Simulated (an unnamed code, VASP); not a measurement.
# SiMo5 (Mo(100), 5 layers, one monolayer of Si on top sites) in two plane-wave programs

Aim: how closely do two programs agree when they are given the same cell, functional and k mesh? Of the first pair: The structure shown is the start of the unnamed-code relaxation below; VASP solves that cell, so the two are compared at the walk's first step.

Method: plane waves, with VASP 6.6.1 beside it; PBE, in the unnamed code.

### Step 1. Set-up

The cell holds 6 atoms: 5 Mo and 1 Si. Its edges and angles: a = 3.150 Å, b = 3.150 Å, c = 25.300 Å, α = 90.0°, β = 90.0°, γ = 90.0°. Vacuum lies along c.

### Step 2. The unnamed code: relaxation, PBE

The unnamed code runs on its default PAW (the set named soft_2) files.

The two programs are compared at the cell with which this relaxation starts, whose forces are those of its first step.

The input, input.yaml:

```yaml
crystal:
  lattice:
    - [3.15, 0.0, 0.0]
    - [0.0, 3.15, 0.0]
    - [0.0, 0.0, 25.3]
  atoms:
    - { symbol: Mo, position: [0.0, 0.0, 0.3280632411] }
    - { symbol: Mo, position: [0.5, 0.5, 0.3903162055] }
    - { symbol: Mo, position: [0.0, 0.0, 0.45256917] }
    - { symbol: Mo, position: [0.5, 0.5, 0.5148221344] }
    - { symbol: Mo, position: [0.0, 0.0, 0.5770750988] }
    - { symbol: Si, position: [0.0, 0.0, 0.6818181818] }
kpoints:
  mp_grid: { grid: [8, 8, 1] }
hamiltonian:
  xc: pbe
scf:
  occupations: { method: fermi_dirac, width: 0.1 }
  convergence: { dr2_threshold: 1.0e-08 }
efield:
  axis: 3
  dipole_correction: true
  ramp_position: 0.97
  ramp_width: 0.04
relax:
  f_tol: 0.01
  constraints: [{ sites: [0, 1, 2] }]
output:
  write_potential: true
  write_density: true
  volumetric_format: npy
```

Command:

```sh
$ dft run input.yaml --threads 4 --pin off --max-ram 8192MiB --backend cpu --events-out ev --progress --plain --runs-dir out
```

Numbers of over 12 decimals in the logs are rounded to 6 here.

The log of the run:

```text
Engine: dft, aarch64-unknown-linux-gnu
Pseudopotentials: kind: paw
Pseudopotential: Mo, paw, valence charge 14, recommended cutoff 420 eV (normal), Mo.paw
Pseudopotential: Si, paw, valence charge 4, recommended cutoff 420 eV (normal), Si.paw
Functional definition: PBE
  parameter kappa = 0.804
  parameter beta = 0.066725
  exchange = pbe_x(kappa = kappa, mu = beta*pi^2/3)
  correlation = pbe_c(beta = beta)
Crystal: 6 atoms, lattice volume = 251.039 Å³
Basis set: ecut = 420 eV, 4957 PW (Γ), exchange–correlation on 48×48×360 points (8 copies of the dense FFT grid, shifted against one another)
Bands: 45, of which v1, the nominal top of the filled ones, is band 37 counted from 1 (36 counted from 0)
Symmetry: 8 space group operations
Space group: P4mm (ITA 99), of the structure as read, at distance tolerance 6.3e-5 Å
k-points: 15 of 64
Non-local potential: Mo, projectors of the file, l = 0: 3, l = 1: 2, l = 2: 2, l = 3: 1
Non-local potential: Si, projectors of the file, l = 0: 2, l = 1: 2, l = 2: 2
PAW form: soft (Blöchl's): semilocal exchange-correlation on the pseudo side does not see the compensation charge
PAW one-centre angular grid: Mo, 590 points (default); XC on 64 Gauss nodes
PAW one-centre angular grid: Si, 110 points (default); XC on 64 Gauss nodes
Initial density: superposition of atomic densities (neutral atoms: chi_scale 0, normalization atom), corrected by the library's trained network
Initial wavefunctions: pseudopotential atomic-orbital guess
Functional: x = pbe(κ = 0.804, μ = 0.219515), c = pbe(β = 0.066725)
SCF iter   1: F=—  HF=-25411.128373 eV  |F-HF|=—  |Δ(HF+E_count)|=         —  Δρ=7.26e-3  dr2=8.56e-1  ethr=1.77e-3  p=-0.053 e·Å  D=-3.83e-2 V/Å  ΔV_dip=0.97 eV  dr2_dipole=1.38e-1  V_vac-E_F(+/−)=5.02/4.05 eV  ⟨swp⟩=9.0  Hψ=3236  notcnv=0
efield: sawtooth ramp at fractional position 0.9700 (set: `efield.ramp_position`, or a place that a band, a saddle search or an elastic batch's reference lends), width 0.0400; the density the first Hamiltonian is built on has a dipole p = -0.053 e·Å; the dipole correction subtracts the counter field D = -3.83e-2 V/Å, which shifts the + side's vacuum level by +0.97 eV against the − side's; the planar-averaged density in the ramp window peaks in size at 1.2e-5 e/Å³
preconditioner: auto → LDOS  [metal: Δε(μ)=0.008 eV  Ē_g=3.757 eV  σ=0.100 eV  W_gap=0.02  n_scr=44 (ndim 8)  ℏωp=13.7 eV  f_vac=0.504  D(μ)=6.75/eV (n_scr^D=44)  β→1.0]
SCF iter   2: F=—  HF=-25411.097609 eV  |F-HF|=—  |Δ(HF+E_count)|=   3.08e-2  Δρ=4.22e-3  dr2=8.32e-2  ethr=1.16e-3  p=-0.059 e·Å  D=-4.25e-2 V/Å  ΔV_dip=1.07 eV  dr2_dipole=2.23e-4  V_vac-E_F(+/−)=5.03/3.96 eV  ⟨swp⟩=2.1  Hψ=867  notcnv=0
SCF iter   3: F=—  HF=-25411.090752 eV  |F-HF|=—  |Δ(HF+E_count)|=   6.86e-3  Δρ=1.85e-3  dr2=1.77e-2  ethr=1.12e-4  p=-0.060 e·Å  D=-4.30e-2 V/Å  ΔV_dip=1.09 eV  dr2_dipole=4.87e-4  V_vac-E_F(+/−)=5.05/3.96 eV  ⟨swp⟩=2.1  Hψ=1016  notcnv=0
SCF iter   4: F=—  HF=-25411.089236 eV  |F-HF|=—  |Δ(HF+E_count)|=   1.52e-3  Δρ=2.77e-4  dr2=8.12e-4  ethr=2.40e-5  p=-0.060 e·Å  D=-4.36e-2 V/Å  ΔV_dip=1.10 eV  dr2_dipole=2.60e-5  V_vac-E_F(+/−)=5.06/3.96 eV  ⟨swp⟩=2.2  Hψ=879  notcnv=0
SCF iter   5: F=—  HF=-25411.089182 eV  |F-HF|=—  |Δ(HF+E_count)|=   5.33e-5  Δρ=8.91e-5  dr2=5.81e-5  ethr=1.10e-6  p=-0.061 e·Å  D=-4.39e-2 V/Å  ΔV_dip=1.11 eV  dr2_dipole=8.08e-7  V_vac-E_F(+/−)=5.07/3.95 eV  ⟨swp⟩=2.1  Hψ=949  notcnv=0
SCF iter   6: F=—  HF=-25411.089196 eV  |F-HF|=—  |Δ(HF+E_count)|=   1.38e-5  Δρ=3.54e-5  dr2=9.11e-6  ethr=7.85e-8  p=-0.061 e·Å  D=-4.41e-2 V/Å  ΔV_dip=1.12 eV  dr2_dipole=1.54e-6  V_vac-E_F(+/−)=5.07/3.95 eV  ⟨swp⟩=2.0  Hψ=918  notcnv=0
SCF iter   7: F=—  HF=-25411.089287 eV  |F-HF|=—  |Δ(HF+E_count)|=   9.12e-5  Δρ=1.23e-5  dr2=1.56e-6  ethr=1.23e-8  p=-0.061 e·Å  D=-4.42e-2 V/Å  ΔV_dip=1.12 eV  dr2_dipole=3.63e-7  V_vac-E_F(+/−)=5.07/3.95 eV  ⟨swp⟩=2.0  Hψ=907  notcnv=0
SCF iter   8: F=—  HF=-25411.089288 eV  |F-HF|=—  |Δ(HF+E_count)|=   8.32e-8  Δρ=4.59e-6  dr2=1.35e-7  ethr=2.11e-9  p=-0.061 e·Å  D=-4.42e-2 V/Å  ΔV_dip=1.12 eV  dr2_dipole=3.15e-8  V_vac-E_F(+/−)=5.07/3.95 eV  ⟨swp⟩=2.1  Hψ=892  notcnv=0
SCF iter   9: F=—  HF=-25411.089288 eV  |F-HF|=—  |Δ(HF+E_count)|=   5.59e-8  Δρ=1.48e-6  dr2=1.71e-8  ethr=1.82e-10  p=-0.061 e·Å  D=-4.42e-2 V/Å  ΔV_dip=1.12 eV  dr2_dipole=2.00e-10  V_vac-E_F(+/−)=5.07/3.95 eV  ⟨swp⟩=2.3  Hψ=979  notcnv=0
SCF iter  10: F=-25411.089288 eV  HF=-25411.089288 eV  |F-HF|=1.00e-9  |Δ(HF+E_count)|=   1.15e-8  Δρ=6.97e-7  dr2=4.21e-9  ethr=1.35e-11  p=-0.061 e·Å  D=-4.41e-2 V/Å  ΔV_dip=1.12 eV  dr2_dipole=8.68e-11  V_vac-E_F(+/−)=5.07/3.95 eV  ⟨swp⟩=10.4  Hψ=4644  notcnv=0
SCF 1 converged in 10 iterations: F = -25411.089288 eV  dr2 = 4.21e-9
  greatest PAW one-centre occupation: 0.998 electrons in one spin orbital (limit 2), on the Mo atom at site 0 (counted from 0), in its partial waves of l = 0
[...]
SCF 4 converged in 9 iterations: F = -25411.281826 eV  dr2 = 2.76e-9
relax step   4: F+E_penalty+E_count = -25411.28182623 eV  Δ(F+E_penalty+E_count) = -6.505e-3 eV  max|allowed force component| = 1.224e-2 eV/Å  Δτ_max = 0.0496 Å  (9 SCF iters, accepted)
SCF iter   1: F=—  HF=-25411.281742 eV  |F-HF|=—  |Δ(HF+E_count)|=         —  Δρ=6.14e-5  dr2=3.00e-5  ethr=2.37e-7  p=-0.063 e·Å  D=-4.52e-2 V/Å  ΔV_dip=1.14 eV  dr2_dipole=3.32e-6  V_vac-E_F(+/−)=5.09/3.95 eV  ⟨swp⟩=2.1  Hψ=1182  notcnv=0
efield: sawtooth ramp at fractional position 0.9700 (set: `efield.ramp_position`, or a place that a band, a saddle search or an elastic batch's reference lends), width 0.0400; the density the first Hamiltonian is built on has a dipole p = -0.063 e·Å; the dipole correction subtracts the counter field D = -4.52e-2 V/Å, which shifts the + side's vacuum level by +1.14 eV against the − side's; the planar-averaged density in the ramp window peaks in size at 1.8e-6 e/Å³
preconditioner: auto → LDOS  [metal: Δε(μ)=0.028 eV  Ē_g=3.813 eV  σ=0.100 eV  W_gap=0.07  n_scr=44 (ndim 8)  ℏωp=13.7 eV  f_vac=0.513  D(μ)=6.68/eV (n_scr^D=44)  β→1.0]
SCF iter   2: F=—  HF=-25411.281745 eV  |F-HF|=—  |Δ(HF+E_count)|=   2.74e-6  Δρ=3.68e-5  dr2=6.82e-6  ethr=4.05e-8  p=-0.063 e·Å  D=-4.52e-2 V/Å  ΔV_dip=1.14 eV  dr2_dipole=7.21e-7  V_vac-E_F(+/−)=5.09/3.95 eV  ⟨swp⟩=2.1  Hψ=1039  notcnv=0
SCF iter   3: F=—  HF=-25411.281832 eV  |F-HF|=—  |Δ(HF+E_count)|=   8.68e-5  Δρ=1.86e-5  dr2=1.92e-6  ethr=9.22e-9  p=-0.063 e·Å  D=-4.52e-2 V/Å  ΔV_dip=1.14 eV  dr2_dipole=8.78e-8  V_vac-E_F(+/−)=5.09/3.95 eV  ⟨swp⟩=2.1  Hψ=1021  notcnv=0
SCF iter   4: F=—  HF=-25411.281832 eV  |F-HF|=—  |Δ(HF+E_count)|=   6.18e-8  Δρ=5.23e-6  dr2=1.38e-7  ethr=2.59e-9  p=-0.063 e·Å  D=-4.52e-2 V/Å  ΔV_dip=1.14 eV  dr2_dipole=6.49e-9  V_vac-E_F(+/−)=5.09/3.95 eV  ⟨swp⟩=2.1  Hψ=898  notcnv=0
SCF iter   5: F=—  HF=-25411.281832 eV  |F-HF|=—  |Δ(HF+E_count)|=   9.01e-9  Δρ=1.83e-6  dr2=2.34e-8  ethr=1.86e-10  p=-0.063 e·Å  D=-4.52e-2 V/Å  ΔV_dip=1.14 eV  dr2_dipole=1.40e-9  V_vac-E_F(+/−)=5.09/3.95 eV  ⟨swp⟩=2.0  Hψ=1008  notcnv=0
SCF iter   6: F=-25411.281832 eV  HF=-25411.281832 eV  |F-HF|=2.34e-9  |Δ(HF+E_count)|=   1.19e-8  Δρ=4.05e-7  dr2=7.67e-10  ethr=1.35e-11  p=-0.063 e·Å  D=-4.52e-2 V/Å  ΔV_dip=1.14 eV  dr2_dipole=4.36e-11  V_vac-E_F(+/−)=5.09/3.95 eV  ⟨swp⟩=10.1  Hψ=4607  notcnv=0
SCF 5 converged in 6 iterations: F = -25411.281832 eV  dr2 = 7.67e-10
relax step   5: F+E_penalty+E_count = -25411.28183196 eV  Δ(F+E_penalty+E_count) = -5.728e-6 eV  max|allowed force component| = 6.540e-4 eV/Å  Δτ_max = 0.0012 Å  (6 SCF iters, accepted)
NSCF: frozen V_eff on 15 k-points
the band table was solved once a step of the walk had ended and its energy, with any forces and stress, was formed, with the checks that follow a solve (3036 applications of the Hamiltonian). They found nothing against the state; the energy, forces and stress were not computed again (output.eigenvalues in the input reference)
WARN: The input density's exchange-correlation potential varies sharply where the density is thin. Do not read a vacuum level from v_tot or v_xc, or from such a field of the output density. On a cell that repeats whose density bears no net charge and no dipole along the vacuum's axis use v_es (v_loc + v_h of the components); under efield.dipole_correction with no amplitude use v_es + v_field, which holds any external [...]
SCF converged after 6 iterations
Free energy (F): -25411.281832 eV
Harris-Foulkes:  -25411.281832 eV  (|F-HF|=2.34e-9)
Internal energy: -25411.069696 eV  (E = F + TS)
E sigma→0 (E₀):  -25411.175764 eV
Entropy (-TS):   -0.212136 eV (-35.356 meV/atom)
Fermi energy:    4.336214 eV
Dipole field:    D = -0.045172 V/Å  (p = -0.062669 e·Å, saw-weighted, corrected)
Work function:   Φ+ = 5.0935 eV   Φ− = 3.9507 eV
Levels:          The Fermi level and band energies are counted from a zero that moves with the ramp; work functions are not
--- Per-component energies (eV) ---
  E_band       = -1422.921942
  E_kinetic    = 2232.197066
  E_local      = -95163.075985  (includes V_loc(G=0)·N_el)
  E_nonlocal   = 742.866547
  E_hartree    = 46335.408683
  E_xc         = -965.074715
  E_vxc        = -1181.431256  (∫ρ·V_xc dr)
  E_paw        = -16518.719455  (= ΣΔE_a)
  E_vpaw       = -722.140544  (= ΣTr[D̂ρ^β])
  E_aug_tail   = 0.000232  (compensation charges beyond the density's cutoff)
  E_efield     = 0.001415  (sawtooth field / dipole correction)
  E_vefield    = -2.158803  (∫n·V_field dr)
  E_ewald      = 37925.326517
  E_smearing   = -0.212136  (= −TS)
  E_closure    = 0.000000  (closes the sum)
  Σ components = -25411.281832   (vs F -25411.281832, Δ=0.00e0)
--- Forces (eV/Å), atoms counted from 1 ---
  atom   1  Mo     0.00000000     0.00000000     1.26895740
  atom   2  Mo    -0.00000000     0.00000000    -0.99710207
  atom   3  Mo    -0.00000000     0.00000000    -0.27160209
  atom   4  Mo    -0.00000000    -0.00000000    -0.00065405
  atom   5  Mo     0.00000000    -0.00000000     0.00054169
  atom   6  Si    -0.00000000    -0.00000000    -0.00012359
  max |Σ_I F_I| component: 1.73e-5 eV/Å
--- Band table (eV; the first three rows and the last of 15) ---
  k-point 0: bands = [... 33 lower, 3.5672, 3.5672, 4.1009, 4.2635, 4.2976, 4.2976, 4.3054, 5.5184, ... 4 higher]
  k-point 1: bands = [... 33 lower, 3.6796, 3.7070, 3.7732, 3.9595, 4.4105, 4.9296, 4.9296, 4.9964, ... 4 higher]
  k-point 2: bands = [... 33 lower, 3.3023, 3.4921, 3.4989, 3.8276, 4.8003, 4.9462, 5.0972, 5.1712, ... 4 higher]
  k-point 14: bands = [... 33 lower, 3.2253, 4.3170, 4.3170, 5.0412, 5.8586, 6.3755, 6.4207, 6.5013, ... 4 higher]
--- Relaxed structure (5 steps of the walk, 5 accepted, 0 SCFs on fresh bases) ---
  F+E_penalty+E_count = -25411.28183196 eV   max|allowed force component| = 6.540e-4 eV/Å
  atoms:
    - { symbol: Mo, position: [0.0, 0.0, 0.3280632411] }
    - { symbol: Mo, position: [0.500000, 0.500000, 0.3903162055] }
    - { symbol: Mo, position: [0.0, 0.0, 0.452569] }
    - { symbol: Mo, position: [0.500000, 0.500000, 0.516655] }
    - { symbol: Mo, position: [-2.4941112241659632e-18, 0, 0.575477] }
    - { symbol: Si, position: [-1.6321921661543368e-17, 0, 0.671359] }
```

It took 17 s on 4 threads of Arm Neoverse V2, shared host; peak memory 0.62 GiB.

In the SCF lines HF is the Harris–Foulkes energy and dr2 the Hartree energy of the density residual, in eV; the loop may stop once dr2 is under the threshold and the program's other checks hold. Hψ counts applications of the Hamiltonian.

[end of part 1 of 2]

[Lines on the potential files, build, host, timing and source positions are cut from VASP's logs without a mark.]

[Logs are printed without paths, hosts, clocks, repeated set-up lines and the standing remarks that a program may print on its own settings, such as how far it seeks lower states.]

[Hosts, paths, dates, database ids (printed as entryN), source tags and the programs' standing remarks are cut or masked in the printed files.]

[VASP runs that did not converge can be left out without a line of their own.]
